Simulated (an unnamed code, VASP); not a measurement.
# InGa3N4 (random wurtzite alloy of GaN and InN): VASP beside the unnamed code, part 2 of 2

Wanted: the spread between two codes on one cell, functional and k mesh.  The cell is taken from a series of runs on this material, whose earlier steps may have relaxed or scaled it; both programs get it as it stands.

VASP 6.6.1 and the unnamed code.

So far: The structure; the unnamed code: relaxation, PBE.

## (3) VASP: single point, PBE

Level of this step: PBE; plane waves and PAW (Ga_d, N, In_d) (VASP).

The same cell, functional, mesh and smearing now go to VASP, with its own data sets and cutoff.

Lines of VASP's logs that name or quote its potential files are left out.

Contents of INCAR:

```
SYSTEM = InGa3N4
PREC = Accurate
ENCUT = 520
EDIFF = 1E-06
NELM = 120
ISMEAR = -1
SIGMA = 0.05
LREAL = Auto
ALGO = Normal
GGA = PE
NBANDS = 376
LORBIT = 11
LWAVE = .FALSE.
LCHARG = .FALSE.
ISIF = 2
LASPH = .TRUE.
GGA_COMPAT = .FALSE.
EFERMI = MIDGAP
KPAR = 4
```

Contents of POSCAR:

```
InGa3N4
1.0
    9.8340000000      0.0000000000      0.0000000000
   -4.9170000000      8.5164900000      0.0000000000
    0.0000000000      0.0000000000     10.6290000000
Ga N In
27 36 9
Direct
    0.0141672886      0.0058005117      0.0056355254
    0.9851028953      0.9851946048      0.4928497507
    0.1281632117      0.2164037062      0.7510019757
    0.0008892780      0.3357016799      0.0031141217
    0.1110520419      0.5602777670      0.2413397309
    0.0052019893      0.3430051582      0.5006868003
    0.1271458190      0.5689550507      0.7422241039
    0.9925205906      0.6575244027      0.4935365509
    0.1229853114      0.8819478447      0.7402389689
    0.3257901203      0.9954687905      0.9912691693
    0.3398567951      0.0163212779      0.5004045536
    0.4473704900      0.2353551757      0.7648226550
    0.3363708312      0.3311105866      0.9971869414
    0.4350202385      0.5569430599      0.2597233983
    0.3333328219      0.3134624710      0.4950042337
    0.4552125898      0.5586456392      0.7494308025
    0.4368913450      0.8951575121      0.2437858688
    0.3247996402      0.6505144725      0.5085520745
    0.4613517769      0.8934784166      0.7661021733
    0.6627186728      0.0006458060      0.9946373130
    0.7837571277      0.2330420161      0.2527989463
    0.6699515593      0.0020548371      0.5030953053
    0.7882716304      0.2085953251      0.7489886161
    0.6578762746      0.3310871028      0.9933013454
    0.7635406466      0.5475612606      0.2526107818
    0.6631445860      0.6609647871      0.4934612852
    0.7816758863      0.8749848823      0.7453758585
    0.1239019457      0.2276289880      0.0510584251
    0.0006732401      0.9977467243      0.3103960862
    0.1199874914      0.2280164716      0.5586132280
    0.9915168892      0.9889520213      0.8088060965
    0.1052674174      0.5429936511      0.0573337097
    0.0062218541      0.3331067142      0.3146768275
    0.1034501674      0.5636829257      0.5570232383
    0.9984820791      0.3348327774      0.8099444915
    0.1161196409      0.8878422918      0.0557531282
    0.9963213369      0.6584754987      0.3173111299
    0.1132607260      0.8912357086      0.5615674099
    0.9921618109      0.6677281368      0.8114968482
    0.4337021541      0.2197736391      0.0551415938
    0.3319574513      0.9995667229      0.3142816822
    0.4446812226      0.2163097708      0.5659234171
    0.3424433517      0.0167557292      0.8098598175
    0.4603203007      0.5561093831      0.0638630163
    0.3317339276      0.3376390978      0.3035657164
    0.4444126744      0.5579528656      0.5640323643
    0.3487964995      0.3358073573      0.7998306520
    0.4522069477      0.8999599600      0.0649167372
    0.3459750655      0.6855641232      0.3233229843
    0.4394527473      0.8762412684      0.5662056638
    0.3267582568      0.6630548501      0.8173675793
    0.7833672708      0.2258559571      0.0576818139
    0.6583248247      0.0013150958      0.3111299276
    0.7862199271      0.2118948064      0.5688775990
    0.6716263642      0.9837855736      0.8036221658
    0.7741860319      0.5597611222      0.0547276320
    0.6683439093      0.3332711011      0.3072725562
    0.7720854612      0.5546651261      0.5554426569
    0.6743079864      0.3419249010      0.8094740803
    0.7870430521      0.9034942799      0.0629598269
    0.6537224743      0.6674815564      0.3007244332
    0.7871924717      0.8929735137      0.5637313012
    0.6652637290      0.6549529207      0.8180355631
    0.1142290383      0.2328306615      0.2557719447
    0.0036932201      0.6750903248      0.0073195973
    0.1121935611      0.8768988163      0.2463825383
    0.4560643456      0.2256328605      0.2558189858
    0.3325916029      0.6598140783      0.0055696679
    0.6566391694      0.3204371754      0.4905635525
    0.7748242503      0.5595732514      0.7481889171
    0.6644337693      0.6707223281      0.0039138207
    0.7822289447      0.8930322234      0.2508232195
```

Contents of KPOINTS:

```
Automatic mesh
0
Gamma
2 2 1
0 0 0
```

PAW data sets: Ga_d, N and In_d (PBE family, release 64).

Run with:

```console
$ mpirun -np 8 vasp_std
```

Numbers of over 12 decimals in the logs are rounded to 6 here.

The log of the run:

```text
[banner, memory and clock lines left out]
running    8 mpi-ranks, on    1 nodes
[...]
|                                                                             |
|           W    W    AA    RRRRR   N    N  II  N    N   GGGG   !!!           |
|           W    W   A  A   R    R  NN   N  II  NN   N  G    G  !!!           |
|           W    W  A    A  R    R  N N  N  II  N N  N  G       !!!           |
|           W WW W  AAAAAA  RRRRR   N  N N  II  N  N N  G  GGG   !            |
|           WW  WW  A    A  R   R   N   NN  II  N   NN  G    G                |
|           W    W  A    A  R    R  N    N  II  N    N   GGGG   !!!           |
|                                                                             |
|     For optimal performance we recommend to set                             |
|       NCORE = 2 up to number-of-cores-per-socket                            |
|     NCORE specifies how many cores store one orbital (NPAR=cpu/NCORE).      |
|     This setting can greatly improve the performance of VASP for DFT.       |
|     The default, NCORE=1 might be grossly inefficient on modern             |
|     multi-core architectures or massively parallel machines. Do your        |
|     Unfortunately you need to use the default for GW and RPA                |
|     calculations (for HF NCORE is supported but not extensively tested      |
|     yet).                                                                   |
|                                                                             |

 LDA part: xc-table for (Slater+PW92), standard interpolation
 POSCAR, INCAR and KPOINTS ok, starting setup
[...]
entering main loop
       N       E                     dE             d eps       ncg     rms          rms(c)
DAV:   1     0.123441747238E+05    0.12344E+05   -0.23537E+05  3024   0.304E+03
DAV:   2     0.298169856770E+04   -0.93625E+04   -0.89343E+04  3008   0.904E+02
DAV:   3     0.883138614366E+02   -0.28934E+04   -0.27309E+04  3504   0.346E+02
DAV:   4    -0.419602436397E+03   -0.50792E+03   -0.49179E+03  3408   0.141E+02
[...]
DAV:  31    -0.408045877963E+03    0.12166E-04   -0.25426E-05  4000   0.109E-01    0.154E-02
DAV:  32    -0.408045878055E+03   -0.91473E-07   -0.10415E-05  3512   0.105E-02    0.146E-02
DAV:  33    -0.408045877926E+03    0.12913E-06   -0.32496E-07  1704   0.707E-03
   1 F= -.40804588E+03 E0= -.40804583E+03  d E =-.860723E-04
```

Hardware: 8 MPI ranks of Intel Xeon 6975P-C (Granite Rapids), shared host.

Parts of OUTCAR (step 3):

```text
  Total       68.8998582     53.2529029     49.7417055      9.7420697      1.6963945     -2.3291904
  in kB      124.0068452     95.8452550     89.5257571     17.5339015      3.0531925     -4.1921066
  external PRESSURE =     103.1259524 kB  Pullay stress =       0.0000000 kB

 POSITION                                       TOTAL-FORCE (eV/Angst)
 -----------------------------------------------------------------------------------
      0.11080      0.04940      0.05990        -1.696377     -0.009829     -1.667585
      4.84330      8.39040      5.23850         2.043000      1.673855      0.850103
      0.19630      1.84300      7.98240        -2.186074     -0.264862     -0.593736
     -1.64190      2.85900      0.03310         0.223078     -1.676660     -1.870623
     -1.66280      4.77160      2.56520         0.657289     -0.720660      1.642764
     -1.63540      2.92120      5.32180         0.500217     -1.106556      0.752177
     -1.54720      4.84550      7.88910        -2.233992     -1.554865      0.779154
      6.52740      5.59980      5.24580        -0.741213      1.523384      1.316496
     -3.12710      7.51110      7.86800        -1.289160      0.417574      0.963676
     -1.69090      8.47790     10.53620         0.937603      1.304170      0.359284
      3.26190      0.13900      5.31880         0.509766     -4.022535      0.511270
      3.24220      2.00440      8.12930         4.065132     -1.894401     -1.814553
      1.67980      2.81990     10.59910        -0.151799      1.186391     -0.147283
      1.53950      4.74320      2.76060         0.139021      0.377468     -1.011788
[...]
-----------------------------------------------------------------------------------
    total drift:                                0.014256      0.010254     -0.024666

  FREE ENERGIE OF THE ION-ELECTRON SYSTEM (eV)
  ---------------------------------------------------
  free  energy   TOTEN  =      -408.0458779258 eV

  energy  without entropy=     -408.0457918535  energy(sigma->0) =     -408.04583489

[... 3 further parts left out ...]
[key lines of the parts left out:]
E-fermi :   6.4350
```

The gap is read on the k-mesh alone, so it is an upper bound where the band edges lie off the mesh.

## (4) Differences

Known differences besides the PAW data sets themselves: the cutoff is 420 eV in the unnamed code and 520 eV in VASP (PREC = Accurate, projectors in real space). Total energies have different zeros and are not compared.

Forces on 10 of the 72 atoms, picked by the larger force of the two programs (eV/Å; atoms numbered as in POSCAR):

| atom | unnamed code x, y, z | VASP x, y, z |
| --- | --- | --- |
| Ga12 | 4.142, -1.934, -1.841 | 4.065, -1.894, -1.815 |
| N33 | -5.341, 3.160, 1.262 | -5.303, 3.134, 1.248 |
| N36 | 0.018, 4.853, -0.048 | 0.028, 4.810, -0.063 |
| N39 | 4.337, 1.852, -1.078 | 4.331, 1.853, -1.089 |
| N44 | -4.924, -4.455, 2.842 | -4.863, -4.414, 2.816 |
| N56 | 1.517, -3.592, 3.045 | 1.514, -3.585, 3.042 |
| N57 | 3.963, 2.610, -1.714 | 3.931, 2.592, -1.714 |
| N63 | -4.473, 2.976, -2.074 | -4.452, 2.957, -2.087 |
| In65 | -0.124, -4.001, -2.450 | -0.141, -3.962, -2.438 |
| In67 | -3.609, -1.466, -3.168 | -3.571, -1.445, -3.158 |

The forces differ by 16 meV/Å r.m.s., which is 0.9 % of the r.m.s. force of 1.76 eV/Å (both taken over all components).

## (5) Summary of results

```json
{
  "r.m.s. force difference (single point, PBE)": "0.93 % of the r.m.s. force"
}
```

The r.m.s. force difference is 0.93 % of the r.m.s. force (single point, PBE), within the 3 % picked in this series as the mark of a large difference. 1 further run on this material is not shown. How closely two codes agree says nothing of how well the functional describes the real material.

[Lines on the potential files, build, host, timing and source positions are cut from VASP's logs without a mark.]

[Logs are printed without paths, hosts, clocks, repeated set-up lines and the standing remarks that a program may print on its own settings, such as how far it seeks lower states.]

[Hosts, paths, dates, database ids (printed as entryN), source tags and the programs' standing remarks are cut or masked in the printed files.]
